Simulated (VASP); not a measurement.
VASP runs on NaF (space group Fm-3m) share one base input (PBE GGA, plane waves, VASP's PBE PAW potentials (set 64)) and change the settings named in each case.

INCAR:
```
SYSTEM = NaF
PREC = Accurate; ENCUT = 400; LREAL = F
LASPH = T
EDIFF = 1E-6; NELM = 100; ALGO = Normal
ISMEAR = -1; SIGMA = 0.05
GGA = PE
ISIF = 2
LWAVE = F; LCHARG = F
```

**KPOINTS**
```
kpoints
0
G
  8 8 8
0 0 0
```

### POSCAR
```
NaF
1
    0.0000000000     2.2897810000     2.2897810000
    2.2897810000     0.0000000000     2.2897810000
    2.2897810000     2.2897810000     0.0000000000
Na F
1 1
Direct
  0.0000000000   0.0000000000   0.0000000000
  0.5000000000   0.5000000000   0.5000000000
```

POTCAR, in this order: Na_pv F (PBE.64 set). Program: vasp_std.

The input is changed, and against the base run the pressure drops by 1.39 GPa; the band gap goes up by 2.19 eV. Name the change that produced these shifts.
(A) AEXX = 0.25, HFSCREEN = 0.2, ISYM = 3, LHFCALC = .TRUE., PRECFOCK = Fast, KPOINTS 6×6×6 Γ-centred mesh
(B) KPOINTS 5×5×5 Γ-centred mesh
(C) AEXX = 0.25, HFRCUT = -1, ISYM = 3, LHFCALC = .TRUE., PRECFOCK = Fast, KPOINTS 7×7×7 Γ-centred mesh

A, AEXX = 0.25, HFSCREEN = 0.2, ISYM = 3, LHFCALC = .TRUE., PRECFOCK = Fast, KPOINTS 6×6×6 Γ-centred mesh

At this cut-off the stress carries a Pulay error, which pulls relaxed volumes low. Gaps are read on the run's mesh, which holds Γ, where both band edges of rock-salt NaF lie.

The structure comes from a computed database's NaF entry; how it stands against other phases isn't given here. The cell was not relaxed at this level.
